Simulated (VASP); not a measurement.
A VASP calculation is set up with these files.

**INCAR**
```
ALGO=Normal   # blocked Davidson
EDIFFG=-0.01   # ionic stop
LWAVE=F
NSW=60
LREAL=F
AGGAC=0.0
SYSTEM=TlBr
ZAB_VDW=-1.8867
PREC=Accurate
LASPH=T
LUSE_VDW=T
GGA=ML
SIGMA=0.05   # width (eV)
LMAXMIX=4   # l cut-off of mixed one-centre charges
LCHARG=F
NELM=100
ISMEAR=0   # Gaussian
ISIF=3
ENCUT=520   # plane-wave cut-off (eV)
EDIFF=1E-6   # SCF stop (eV)
IBRION=2   # conjugate gradients
```

### KPOINTS
```
Automatic mesh
0
Gamma
6 6 6
0 0 0
```

File POSCAR:
```
TlBr
1.0
  4.1498586258   0.0000000000   0.0000000000
  0.0000000000   4.1498586258   0.0000000000
  0.0000000000   0.0000000000   4.1498586258
Tl Br
1 1
Cartesian
  0.0000000000   0.0000000000   0.0000000000
  2.0749293129   2.0749293129   2.0749293129
```

POTCAR, in this order: Tl_d Br (PBE.64 set). Program: vasp_std.

### Question
Translate this vdW-DF2 calculation to Quantum ESPRESSO's pw.x.

### Answer
One equivalent input (not run):
```
&CONTROL
  calculation = 'vc-relax'
  pseudo_dir = './pseudo'
  outdir = './out'
  tprnfor = .true.
  tstress = .true.
  nstep = 60
  forc_conv_thr = 0.00039
/
&SYSTEM
  ibrav = 0
  nat = 2
  ntyp = 2
  ecutwfc = 60.3
  occupations = 'smearing'
  smearing = 'gaussian'
  degauss = 0.003675
  input_dft = 'vdw-df2'
/
&ELECTRONS
  conv_thr = 7.3e-08
  electron_maxstep = 100
/
&IONS
/
&CELL
/
ATOMIC_SPECIES
  Tl 204.380 Tl.upf
  Br 79.904 Br.upf
CELL_PARAMETERS angstrom
     4.1498586   -0.0000000    0.0000000
     0.0000000    4.1498586   -0.0000000
    -0.0000000    0.0000000    4.1498586
ATOMIC_POSITIONS crystal
  Tl   0.0000000  0.0000000  0.0000000
  Br   0.5000000  0.5000000  0.5000000
K_POINTS automatic
  6 6 6 0 0 0
```
The two are equivalent in intent, not identical: the potentials are each code's own (VASP's PAW set, PseudoDojo norm-conserving files in pw.x), so ENCUT and ecutwfc are chosen apart and not converted; conv_thr bounds pw.x's estimated SCF error, while EDIFF bounds the energy change between steps; forc_conv_thr acts on force components and is met together with etot_conv_thr.

The compound is TlBr in the CsCl type structure. It was relaxed first, which changed the volume by +13 %. The start is the result of an earlier pass.
